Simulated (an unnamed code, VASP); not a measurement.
# Cross-check of GeH between VASP and the unnamed code

One calculation is typed for both programs; each brings its own data sets. How far apart do they land? The cell is taken from a series of runs on this material, whose earlier steps may have relaxed, scaled, displaced or heated it; both programs get it as it stands.

Method: plane waves, with VASP 6.6.1 beside it; HSE06, in the unnamed code.

**1. The starting structure**

The cell holds 8 atoms: 4 Ge and 4 H. Cell: a = 4.047 Å, b = 4.047 Å, c = 40.600 Å, α = 90.0°, β = 90.0°, γ = 120.0°. Vacuum lies along c.

Coordinates:

```xyz
8
Lattice="4.0469 0.0000 0.0000 -2.0234 3.5047 0.0000 0.0000 0.0000 40.6000" Properties=species:S:1:pos:R:3
Ge    0.0000    2.3365   18.2442
Ge    2.0234    1.1682   17.5093
Ge    0.0000    2.3365   23.0907
Ge    2.0234    1.1682   22.3558
H     0.0000    2.3365   19.7908
H     2.0234    1.1682   15.9590
H     0.0000    2.3365   24.6410
H     2.0234    1.1682   20.8092
```

**2. VASP: single point, HSE06**

With cell and atoms fixed, the geometry can't cause a difference; cores, projectors, grids and the points listed under the comparison can.

Lines of VASP's logs that name or quote its potential files are left out.

The run reads the wave functions of an earlier VASP run, which isn't shown here.

Input file INCAR:

```
SYSTEM = GeH
PREC = Accurate
ENCUT = 410
EDIFF = 1E-06
NELM = 100
ISMEAR = 0
SIGMA = 0.01
LREAL = .FALSE.
ALGO = Normal
LHFCALC = .TRUE.
AEXX = 0.25
GGA = PE
HFSCREEN = 0.208
LASPH = .TRUE.
NBANDS = 38
PRECFOCK = Fast
LORBIT = 11
LWAVE = .FALSE.
LCHARG = .FALSE.
ISIF = 2
LDIPOL = .TRUE.
IDIPOL = 3
DIPOL = 0.5 0.5 0.5
LVHAR = .TRUE.
```

Input file POSCAR:

```
GeH
1.0
    4.0468565265      0.0000000000      0.0000000000
   -2.0234282633      3.5046805574      0.0000000000
    0.0000000000      0.0000000000     40.6000000000
Ge H
4 4
Direct
    0.3333333333      0.6666666667      0.4493656809
    0.6666666667      0.3333333333      0.4312639235
    0.3333333333      0.6666666667      0.5687360765
    0.6666666667      0.3333333333      0.5506343191
    0.3333333333      0.6666666667      0.4874590013
    0.6666666667      0.3333333333      0.3930794254
    0.3333333333      0.6666666667      0.6069205746
    0.6666666667      0.3333333333      0.5125409987
```

Input file KPOINTS:

```
Automatic mesh
0
Gamma
3 3 1
0 0 0
```

PAW data sets: Ge_d and H (PBE family, release 64).

Started as:

```
> export OMP_NUM_THREADS=3
> mpirun -np 1 vasp_std
```

Numbers of over 12 decimals in the logs are rounded to 6 here.

Output:

```text
[banner, memory and clock lines left out]
running    1 mpi-ranks, on    1 nodes
 distrk:  each k-point on    1 cores,    1 groups
 distr:  one band on    1 cores,    1 groups
 Offloading initialized ...    1 GPUs detected
 POSCAR found type information on POSCAR GeH
 POSCAR found :  2 types and       8 ions
 LDA part: xc-table for (Slater+PW92), standard interpolation
 found WAVECAR, reading the header
 POSCAR, INCAR and KPOINTS ok, starting setup
 FFT: planning ... GRIDC
 FFT: planning ... GRID_SOFT
 FFT: planning ... GRID
 reading WAVECAR
 the WAVECAR file was read successfully
 initial charge from wavefunction
 entering main loop
       N       E                     dE             d eps       ncg     rms          rms(c)
DAV:   1    -0.355851005550E+02   -0.35585E+02   -0.20563E+00   312   0.205E+01    0.135E+00
DAV:   2    -0.355827663552E+02    0.23342E-02   -0.15394E-01   288   0.379E+00    0.101E+00
DAV:   3    -0.355790163843E+02    0.37500E-02   -0.17892E-02   296   0.164E+00    0.692E-01
DAV:   4    -0.355783232934E+02    0.69309E-03   -0.24721E-03   274   0.587E-01    0.442E-01
DAV:   5    -0.355781268262E+02    0.19647E-03   -0.39982E-04   274   0.293E-01    0.268E-01
DAV:   6    -0.355780702104E+02    0.56616E-04   -0.12346E-04   274   0.239E-01    0.159E-01
DAV:   7    -0.355780494734E+02    0.20737E-04   -0.42713E-05   266   0.145E-01    0.944E-02
DAV:   8    -0.355780399401E+02    0.95333E-05   -0.15006E-05   268   0.987E-02    0.556E-02
DAV:   9    -0.355780354006E+02    0.45395E-05   -0.58303E-06   250   0.638E-02    0.327E-02
DAV:  10    -0.355780332998E+02    0.21009E-05   -0.29305E-06   196   0.381E-02    0.192E-02
DAV:  11    -0.355780322781E+02    0.10217E-05   -0.12296E-06   162   0.324E-02    0.113E-02
DAV:  12    -0.355780317892E+02    0.48887E-06   -0.64335E-07   156   0.182E-02
   1 F= -.35578032E+02 E0= -.35578032E+02  d E =-.566303E-27
```

Hardware: 1 × NVIDIA H100 80GB HBM3 (shared with other runs) with 1 MPI rank × 3 threads of AMD EPYC 7R13 (Zen 3), shared host.

Parts of OUTCAR (step 2):

```text
ion  position               nearest neighbor table
   1  0.333  0.667  0.449-   5 1.55   2 2.45   2 2.45   2 2.45
   2  0.667  0.333  0.431-   6 1.55   1 2.45   1 2.45   1 2.45
   3  0.333  0.667  0.569-   7 1.55   4 2.45   4 2.45   4 2.45
   4  0.667  0.333  0.551-   8 1.55   3 2.45   3 2.45   3 2.45
   5  0.333  0.667  0.487-   1 1.55
   6  0.667  0.333  0.393-   2 1.55
   7  0.333  0.667  0.607-   3 1.55
   8  0.667  0.333  0.513-   4 1.55

  LATTYP: Found a hexagonal cell.
 ALAT       =     4.0468565265
 C/A-ratio  =    10.0324782295

 Subroutine GETGRP returns: Found 12 space group operations
 (whereof 12 operations were pure point group operations)

The static configuration has the point symmetry D_3d.

 Found      3 irreducible k-points:

   k-points           NKPTS =      3   k-points in BZ     NKDIM =      9   number of bands    NBANDS=     38

   dimension x,y,z NGX =    28 NGY =   28 NGZ =  270
   dimension x,y,z NGXF=    56 NGYF=   56 NGZF=  540

   ENCUT  =  410.0 eV  30.13 Ry    5.49 a.u.   6.68  6.68 67.03*2*pi/ulx,y,z

   NELECT =      60.0000    total number of electrons

 k-points in reciprocal lattice and weights: Automatic mesh
   0.00000000  0.00000000  0.00000000       0.111
   0.33333333  0.00000000  0.00000000       0.667
   0.33333333  0.33333333  0.00000000       0.222

  exchange ACFDT corr.  =         0.00000000  see jH, gK, PRB 81, 115126

 dipolmoment           0.000000      0.000000      0.000000 electrons x Angstroem

 average (electrostatic) potential at core
       1 -74.7456       2 -74.7473       3 -74.7473       4 -74.7456       5 -35.6622
       6 -35.6283       7 -35.6283       8 -35.6622

 E-fermi :  -3.6599

 k-point     1 :       0.0000    0.0000    0.0000
  band No.  band energies     occupation
    ...
     26      -6.0005      2.00000
     27      -3.7926      2.00000
     28      -3.7926      2.00000
     29      -3.7348      2.00000
     30      -3.7348      2.00000
     31      -1.8620      0.00000
     32      -1.6364      0.00000
     33       0.8046      0.00000
     34       1.0071      0.00000
     35       1.2535      0.00000
    ...

 k-point     2 :       0.3333    0.0000    0.0000
  band No.  band energies     occupation
    ...
     26      -7.2871      2.00000
     27      -6.7414      2.00000
     28      -6.4674      2.00000
     29      -5.1166      2.00000
     30      -5.0492      2.00000
     31      -1.0036      0.00000
     32      -0.7062      0.00000
     33       0.9670      0.00000
     34       1.3503      0.00000
     35       1.9800      0.00000
    ...

 k-point     3 :       0.3333    0.3333    0.0000
  band No.  band energies     occupation
    ...
     26      -7.4697      2.00000
     27      -7.2490      2.00000
     28      -7.1567      2.00000
     29      -6.8674      2.00000
     30      -6.8674      2.00000
     31       0.7784      0.00000
     32       1.1452      0.00000
     33       1.1452      0.00000
     34       1.9095      0.00000
     35       2.6615      0.00000
    ...

  Total       -0.1954090     -0.1954090     -1.5882377      0.0000000      0.0000000     -0.0000000
  in kB       -0.5437044     -0.5437044     -4.4190998      0.0000000      0.0000000     -0.0000000
  external PRESSURE =      -1.8355028 kB  Pullay stress =       0.0000000 kB

  energy-cutoff  :      410.00
  volume of cell :      575.83
      direct lattice vectors                 reciprocal lattice vectors
     4.046856527  0.000000000  0.000000000     0.247105375  0.142666355 -0.000000000
    -2.023428263  3.504680557  0.000000000     0.000000000  0.285332710  0.000000000
     0.000000000  0.000000000 40.600000000     0.000000000 -0.000000000  0.024630542

 POSITION                                       TOTAL-FORCE (eV/Angst)
 -----------------------------------------------------------------------------------
     -0.00000      2.33645     18.24425        -0.000000      0.000000      0.025405
      2.02343      1.16823     17.50932        -0.000000      0.000000     -0.099709
     -0.00000      2.33645     23.09068         0.000000      0.000000      0.099709
      2.02343      1.16823     22.35575         0.000000     -0.000000     -0.025405
     -0.00000      2.33645     19.79084        -0.000000     -0.000000     -0.238832
      2.02343      1.16823     15.95902         0.000000      0.000000      0.223674
     -0.00000      2.33645     24.64098         0.000000      0.000000     -0.223674
      2.02343      1.16823     20.80916         0.000000      0.000000      0.238832
 -----------------------------------------------------------------------------------
    total drift:                               -0.000001      0.000002      0.000000

  FREE ENERGIE OF THE ION-ELECTRON SYSTEM (eV)
  ---------------------------------------------------
  free  energy   TOTEN  =       -35.5780317892 eV

  energy  without entropy=      -35.5780317892  energy(sigma->0) =      -35.57803179

 vacuum level on the upper side and lower side of the slab         1.549         1.549

 total charge
# of ion       s       p       d       tot
------------------------------------------
    1        1.070   1.388  10.041  12.498
    2        1.068   1.388  10.040  12.496
    3        1.068   1.388  10.040  12.496
    4        1.070   1.388  10.041  12.498
    5        0.542   0.013   0.000   0.555
    6        0.540   0.012   0.000   0.552
    7        0.540   0.012   0.000   0.552
    8        0.542   0.013   0.000   0.555
--------------------------------------------------
tot          6.439   5.603  40.161  52.203
```

The gap is read on the k-mesh alone, so it is an upper bound where the band edges lie off the mesh. The k-mesh is coarse for exact exchange; levels may shift by about 0.1 eV on a finer one. The PAW data sets were made with PBE, which is usual practice but a small mismatch for other functionals.

**3. The unnamed code: single point, HSE06**

The unnamed code runs on its PAW soft_1 files.

The same cell, functional and mesh now go to the unnamed code, which takes its cutoff from its data sets.

Input file input.yaml:

```yaml
crystal:
  lattice:
    - [4.0468565265, 0.0, 0.0]
    - [-2.0234282633, 3.5046805574, 0.0]
    - [0.0, 0.0, 40.6]
  atoms:
    - { symbol: Ge, position: [0.3333333333, 0.6666666667, 0.4493656809] }
    - { symbol: Ge, position: [0.6666666667, 0.3333333333, 0.4312639235] }
    - { symbol: H, position: [0.3333333333, 0.6666666667, 0.4874590013] }
    - { symbol: H, position: [0.6666666667, 0.3333333333, 0.3930794254] }
    - { symbol: Ge, position: [0.3333333333, 0.6666666667, 0.5687360765] }
    - { symbol: Ge, position: [0.6666666667, 0.3333333333, 0.5506343191] }
    - { symbol: H, position: [0.3333333333, 0.6666666667, 0.6069205746] }
    - { symbol: H, position: [0.6666666667, 0.3333333333, 0.5125409987] }
  periodic: [true, true, false]
kpoints:
  mp_grid: { grid: [3, 3, 1] }
  band_path:
    path: [[0.0, 0.0, 0.0], [0.5, 0.0, 0.0], [0.3333333333, 0.3333333333, 0.0]]
    npoints: 1
hamiltonian:
  xc: hse06
  pseudopotentials: { kind: paw, paw: { folder: soft_1 } }
scf:
  occupations: { method: fixed }
  n_extra_bands: 6
output:
  eigenvalues: true
```

Started as:

```
> dft run input.yaml --threads 4 --pin off --max-ram 17510MiB --backend cpu --events-out ev --progress --plain --runs-dir out
```

Output:

```text
scf.n_extra_bands = 6 over 30 filled bands (N_el = 60.0): the run solves 36 bands
Engine: dft, x86_64-unknown-linux-gnu
Pseudopotentials: kind: paw
Pseudopotential: Ge, paw, valence charge 14, recommended cutoff 420 eV (normal), soft_1/Ge.paw
Pseudopotential: H, paw, valence charge 1, recommended cutoff 420 eV (normal), soft_1/H.paw
Functional definition: HSE06
  parameter a = 0.25
  parameter omega = 0.11/bohr
  exchange = pbe_x - a*pbe_x_sr(omega) + a*exact_x_sr(omega)
  correlation = pbe_c
davidson cushion auto → on  (no smearing: the cushion is to keep the highest requested band from converging to the state above it; pin scf.eigensolver.cushion to override)
Crystal: 8 atoms, lattice volume = 575.827 Å³
Basis set: ecut = 420 eV, 11295 PW (Γ)
Bands: 36, of which v1, the nominal top of the filled ones, is band 30 counted from 1 (29 counted from 0)
Symmetry: 12 space group operations
Space group: P-3m1 (ITA 164), of the structure as read, at distance tolerance 8.3e-5 Å
k-points: 3 of 9
Non-local potential: Ge, projectors of the file, l = 0: 2, l = 1: 2, l = 2: 3, l = 3: 1
Non-local potential: H, projectors of the file, l = 0: 2, l = 1: 1
PAW form: soft (Blöchl's): semilocal exchange-correlation on the pseudo side does not see the compensation charge
PAW frozen core: Ge, regenerated for the run's functional, and the local potential with it (the file was generated under x = pbe(κ = 0.804, μ = 0.219515), c = pbe(β = 0.066725))
PAW one-centre angular grid: Ge, 590 points (default); XC on 64 Gauss nodes
PAW one-centre angular grid: H, 110 points (default); XC on 64 Gauss nodes
Initial density: superposition of atomic densities (neutral atoms: chi_scale 0, normalization atom)
Initial wavefunctions: pseudopotential atomic-orbital guess
Functional: x = pbe(κ = 0.804, μ = 0.219515), c = pbe(β = 0.066725), warm-up for x = pbe(κ = 0.804, μ = 0.219515) + 0.25 (exact − pbe) at short range (hse, ω = 0.207870 Å⁻¹), c = pbe(β = 0.066725); HSE06 as pw.x's `hse` composes it (authors' and Libxc's form: `xc: wpbeh`)
iter 1 solved again at ethr=5.80e-3 eV; its pass at ethr=1.00e-1 eV (dr2=3.48e0 eV) is discarded
SCF iter   1: F=—  HF=-17242.816408 eV  |F-HF|=—  |Δ(HF+E_count)|=         —  Δρ=2.77e-2  dr2=3.66e0  ethr=5.80e-3  ⟨swp⟩=4.7  Hψ=596  notcnv=0
preconditioner: auto → none  [insulator: Δε(μ)=0.994 eV  Ē_g=9.042 eV  n_scr=66 (ndim 8)  ℏωp=6.9 eV  f_vac=0.733]
SCF iter   2: F=—  HF=-17241.958462 eV  |F-HF|=—  |Δ(HF+E_count)|=   8.58e-1  Δρ=1.11e-2  dr2=5.93e-1  ethr=5.80e-3  ⟨swp⟩=3.7  Hψ=259  notcnv=0
SCF iter   3: F=—  HF=-17241.930984 eV  |F-HF|=—  |Δ(HF+E_count)|=   2.75e-2  Δρ=3.30e-3  dr2=3.92e-1  ethr=9.88e-4  ⟨swp⟩=4.3  Hψ=298  notcnv=0
iter 4 solved again at ethr=3.92e-5 eV; its pass at ethr=6.53e-4 eV (dr2=2.35e-2 eV) is discarded
SCF iter   4: F=—  HF=-17241.858408 eV  |F-HF|=—  |Δ(HF+E_count)|=   7.26e-2  Δρ=1.44e-3  dr2=2.42e-2  ethr=3.92e-5  ⟨swp⟩=4.7  Hψ=538  notcnv=0
SCF iter   5: F=—  HF=-17241.855093 eV  |F-HF|=—  |Δ(HF+E_count)|=   3.31e-3  Δρ=6.84e-4  dr2=8.73e-4  ethr=3.92e-5  ⟨swp⟩=3.7  Hψ=266  notcnv=0
SCF iter   6: F=-17241.855433 eV  HF=-17241.855394 eV  |F-HF|=3.90e-5  |Δ(HF+E_count)|=   3.01e-4  Δρ=2.01e-4  dr2=7.65e-5  ethr=1.46e-6  ⟨swp⟩=5.0  Hψ=369  notcnv=1
SCF 1 stopped early in 6 iterations: F = -17241.855433 eV  dr2 = 7.65e-5
  greatest PAW one-centre occupation: 0.998 electrons in one spin orbital (limit 2), on the Ge atom at site 5 (counted from 0), in its partial waves of l = 2
Initial density: handed on by an earlier stage of this run
Initial wavefunctions: those handed on with the density
Functional: x = pbe(κ = 0.804, μ = 0.219515) + 0.25 (exact − pbe) at short range (hse, ω = 0.207870 Å⁻¹), c = pbe(β = 0.066725); HSE06 as pw.x's `hse` composes it (authors' and Libxc's form: `xc: wpbeh`)
Exchange kernel: α = 0.2500, screened, ω = 0.2079 Å⁻¹, Wigner–Seitz truncation, v(0) = 991.5690 eV·Å³, q-mesh 3×3×1, nearest image of the exchange supercell L = 12.14 Å, pair-density grid 18×18×160, without the augmentation charges, whose exchange is taken in its separable form by FFT convolution over the k-point mesh (sized by the pseudopotential files, 24×24×288 at the most), smooth part of the exact exchange by density-matrix convolution
Frozen-core exchange: fock
SCF iter   1: F=—  HF=-17245.634986 eV  |F-HF|=—  |Δ(HF+E_count)|=         —  Δρ=3.84e-3  dr2=2.88e-2  ethr=1.27e-6  ⟨swp⟩=13.3  Hψ=650  notcnv=0
preconditioner: auto → none  [insulator: Δε(μ)=1.791 eV  Ē_g=9.954 eV  n_scr=66 (ndim 8)  ℏωp=6.9 eV  f_vac=0.753]
SCF iter   2: F=—  HF=-17245.600451 eV  |F-HF|=—  |Δ(HF+E_count)|=   3.45e-2  Δρ=1.08e-3  dr2=8.06e-3  ethr=1.27e-6  ⟨swp⟩=5.3  Hψ=469  notcnv=0
SCF iter   3: F=—  HF=-17245.599862 eV  |F-HF|=—  |Δ(HF+E_count)|=   5.89e-4  Δρ=4.73e-4  dr2=1.92e-3  ethr=1.27e-6  ⟨swp⟩=5.0  Hψ=354  notcnv=0
SCF iter   4: F=—  HF=-17245.618693 eV  |F-HF|=—  |Δ(HF+E_count)|=   1.88e-2  Δρ=4.27e-4  dr2=3.95e-4  ethr=9.96e-7  ⟨swp⟩=6.0  Hψ=473  notcnv=0
SCF iter   5: F=—  HF=-17245.618476 eV  |F-HF|=—  |Δ(HF+E_count)|=   2.16e-4  Δρ=6.37e-5  dr2=2.85e-5  ethr=6.36e-7  ⟨swp⟩=3.0  Hψ=309  notcnv=0
SCF iter   6: F=—  HF=-17245.618474 eV  |F-HF|=—  |Δ(HF+E_count)|=   2.36e-6  Δρ=7.19e-6  dr2=2.66e-5  ethr=2.55e-8  ⟨swp⟩=4.3  Hψ=333  notcnv=0
SCF iter   7: F=-17245.618714 eV  HF=-17245.618724 eV  |F-HF|=1.04e-5  |Δ(HF+E_count)|=   2.50e-4  Δρ=4.52e-5  dr2=1.26e-5  ethr=6.85e-10  ⟨swp⟩=8.7  Hψ=543  notcnv=0  defer=6
SCF 2 stopped early in 7 iterations: F = -17245.618714 eV  dr2 = 1.26e-5
hybrid outer 1: dexx = +2.164e-2 eV, tail = 1.40e-4 eV
Exchange kernel: α = 0.2500, screened, ω = 0.2079 Å⁻¹, Wigner–Seitz truncation, v(0) = 991.5690 eV·Å³, q-mesh 3×3×1, nearest image of the exchange supercell L = 12.14 Å, pair-density grid 18×18×160, without the augmentation charges, whose exchange is taken in its separable form by FFT convolution over the k-point mesh (sized by the pseudopotential files, 24×24×288 at the most), smooth part of the exact exchange by density-matrix convolution
Frozen-core exchange: fock
SCF iter   1: F=—  HF=-17245.619203 eV  |F-HF|=—  |Δ(HF+E_count)|=         —  Δρ=3.44e-5  dr2=3.20e-6  ethr=1.17e-6  ⟨swp⟩=4.0  Hψ=257  notcnv=0
preconditioner: auto → none  [insulator: Δε(μ)=1.858 eV  Ē_g=9.965 eV  n_scr=66 (ndim 8)  ℏωp=6.9 eV  f_vac=0.754]
iter 2 solved again at ethr=2.93e-10 eV; its pass at ethr=5.12e-9 eV (dr2=1.76e-7 eV) is discarded
SCF iter   2: F=—  HF=-17245.619204 eV  |F-HF|=—  |Δ(HF+E_count)|=   1.07e-6  Δρ=6.65e-6  dr2=3.65e-7  ethr=2.93e-10  ⟨swp⟩=2.3  Hψ=651  notcnv=0
SCF iter   3: F=—  HF=-17245.619205 eV  |F-HF|=—  |Δ(HF+E_count)|=   1.24e-6  Δρ=3.35e-6  dr2=1.98e-7  ethr=2.93e-10  ⟨swp⟩=6.0  Hψ=370  notcnv=0  defer=2
SCF iter   4: F=-17245.619205 eV  HF=-17245.619205 eV  |F-HF|=4.37e-10  |Δ(HF+E_count)|=   4.45e-8  Δρ=5.63e-7  dr2=3.65e-9  ethr=2.93e-10  ⟨swp⟩=4.0  Hψ=272  notcnv=0
SCF 3 converged in 4 iterations: F = -17245.619205 eV  dr2 = 3.65e-9
hybrid outer 2: dexx = +1.431e-6 eV, tail = 6.24e-8 eV, Δε = 5.32e-3 eV (about 1.73e-4 eV left of the loop's levels)
NSCF: frozen V_eff on 3 k-points
hybrid SCF converged: 2 outer / 11 inner (+6 warm-up), last move |dexx| = 1.43e-6 eV, tail = 6.24e-8 eV
Stability not checked: this state was not tested for a lower state beside it, because the functional holds exact exchange (a hybrid, or Hartree-Fock), whose exchange loop this test does not read (fock_operator; see scf.lower_state_search)
Free energy (F): -17245.619205 eV
Frozen-core exchange: fock
Harris-Foulkes:  -17245.619205 eV  (|F-HF|=4.37e-10)
Internal energy: -17245.619205 eV  (E = F + TS)
E sigma→0 (E₀):  -17245.619205 eV
Fermi energy:    -5.276477 eV
--- Per-component energies (eV) ---
  E_band       = -1498.427278
  E_kinetic    = 419.713062
  E_local      = -176787.686451  (includes V_loc(G=0)·N_el)
  E_nonlocal   = 876.121159
  E_hartree    = 87820.560281
  E_xc         = -257.612517
  E_vxc        = -243.187826  (∫ρ·V_xc dr)
  E_exx        = -225.340735  (= α·E_x^exact, valence–valence)
  E_paw        = -7900.265462  (= ΣΔE_a)
  E_vpaw       = -953.823596  (= ΣTr[D̂ρ^β])
  E_aug_tail   = -0.003600  (compensation charges beyond the density's cutoff)
  E_ewald      = 78810.356527
  E_core_change = -1.461470  (= ΣΔE_core)
  E_smearing   = -0.000000  (= −TS)
  E_closure    = 0.000000  (closes the sum)
  Σ components = -17245.619205   (vs F -17245.619205, Δ=2.55e-11)
--- Band table (eV) ---
  k-point 0: bands = [... 26 lower, -5.3343, -5.3343, -5.2765, -5.2765, -3.4183, -3.1912, -0.7359, -0.5257, ... 2 higher]
  k-point 1: bands = [... 26 lower, -8.2914, -8.0164, -6.6603, -6.5928, -2.5561, -2.2593, -0.5869, -0.2001, ... 2 higher]
  k-point 2: bands = [... 26 lower, -8.7931, -8.7008, -8.4168, -8.4168, -0.7720, -0.4090, -0.4090, 0.3576, ... 2 higher]
  the weakly bound empty levels are not read free of the cell's end (exact_exchange)
```

Elapsed: 32 s, on 4 threads of AMD EPYC 9R45 (Zen 5), shared host; peak memory 4.3 GiB.

**4. Side by side**

Known differences besides the potentials themselves: exact exchange at q = 0 is treated differently, which shows on coarse meshes; VASP keeps PBE cores, the unnamed code makes them for the functional; fixed occupations in the unnamed code, narrow Gaussian smearing in VASP; the unnamed code cuts the interaction across the vacuum, VASP repeats the sheet with a dipole correction (LDIPOL); the cutoff is 420 eV in the unnamed code and 410 eV in VASP; VASP takes a coarser grid for exact exchange (PRECFOCK = Fast). Total energies have different zeros and are not compared.

Both answers:

| quantity | unnamed code | VASP | difference |
| --- | --- | --- | --- |
| gap on the k mesh (eV) | 1.858 | 1.873 | -0.015 |

A gap on the mesh is an upper bound, since the band edges may lie between its points. Where the cell holds vacuum, a pressure given here is an average over it and none of the material.

**5. Summary of results**

```yaml
difference_in_gap_on_the_k_mesh_single_point_hse06: -0.015 eV
```

What this shows: The difference in gap on the k mesh is -0.015 eV (single point, HSE06), within the 0.08 eV picked in this series as the mark of a large difference. How closely two codes agree says nothing of how well the functional describes the real material.

[Lines on the potential files, build, host, timing and source positions are cut from VASP's logs without a mark.]

[Logs are printed without paths, hosts, clocks, repeated set-up lines and the standing remarks that a program may print on its own settings, such as how far it seeks lower states.]

[Hosts, paths, dates, database ids (printed as entryN), source tags and the programs' standing remarks are cut or masked in the printed files.]

[VASP runs that did not converge can be left out without a line of their own.]
